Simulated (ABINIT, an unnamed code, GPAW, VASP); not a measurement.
# One structure in several programs: Ca2Si (cubic antifluorite form, not the ordinary orthorhombic phase; P1 once the atoms are moved, 3 atoms in the cell)

Self-consistent single point, at a second geometry (atoms moved at random). First geometry:

```
Ca2Si
1.0
    0.00000     3.58523     3.58523
    3.58523     0.00000     3.58523
    3.58523     3.58523     0.00000
Ca Si
2 1
Direct
  0.75000   0.75000   0.75000
  0.25000   0.25000   0.25000
  0.00000   0.00000   0.00000
```

Second geometry:
```
CELL_PARAMETERS angstrom
      0.00000     3.58523     3.58523
      3.58523     0.00000     3.58523
      3.58523     3.58523     0.00000
ATOMIC_POSITIONS crystal
  Ca 0.74004 0.75489 0.74908
  Ca 0.25878 0.24706 0.24924
  Si 0.00118 0.99805 0.00168
```

Shared settings, as the unnamed code writes them: kpoints.mp_grid.grid = 8 8 8; scf.occupations.method = fixed. Potentials and cutoffs stand in the table.

| code | model | ΔF from the first geometry (meV/atom) | pressure (GPa) | largest force (eV/Å) | gap on the mesh (eV) | cutoff |
|---|---|---|---|---|---|---|
| GPAW | PBEsol, GPAW PAW datasets PBEsol (made by gpaw-setup) | 3.1 | -1.03 | 0.236 | 0.502 | 600 eV |
| unnamed code | PBEsol, PAW files made with PBE | 3.1 | -1.19 | 0.234 | 0.493 | 420 eV |
| ABINIT | PBEsol, PAW (JTH v2.0 PBE PAW, files made for PBE) | 3.1 | -1.25 | 0.235 | 0.495 | 20 Ha |
| VASP | PBEsol, VASP's PBE PAW potentials (set 64) | 3.1 | -1.22 | 0.236 | 0.487 | 300 eV |

Size of the force on each atom (eV/Å): Sizes of forces hide their directions.

| code | Ca1 | Ca2 | Si3 |
|---|---|---|---|
| GPAW | 0.236 | 0.198 | 0.054 |
| ABINIT | 0.235 | 0.197 | 0.053 |
| VASP | 0.236 | 0.197 | 0.054 |

Gaps are read on the mesh.

The spread over the programs that give each value: ΔF from the first geometry within 0.0 meV/atom; pressure within 0.22 GPa; largest force within 0.002 eV/Å; gap on the mesh within 0.015 eV.

The unnamed code's pressure is given at a fixed set of plane waves, as the other plane-wave codes print theirs.

VASP's run is marked for a possible Pulay error in its stress at this cutoff; no cutoff test was made.

VASP ran the fixed occupations as a Gaussian smearing of 0.01 eV.

The starting cell comes from a database of computed structures (which also holds hypothetical and non-ambient phases and stackings), without a prior relaxation at this level. For this run, on top of that: atoms moved at random.

Left out of this page: Quantum ESPRESSO, CP2K, FLEUR and SIESTA (not drawn, or without a comparable value).

Keys are those of the unnamed code.
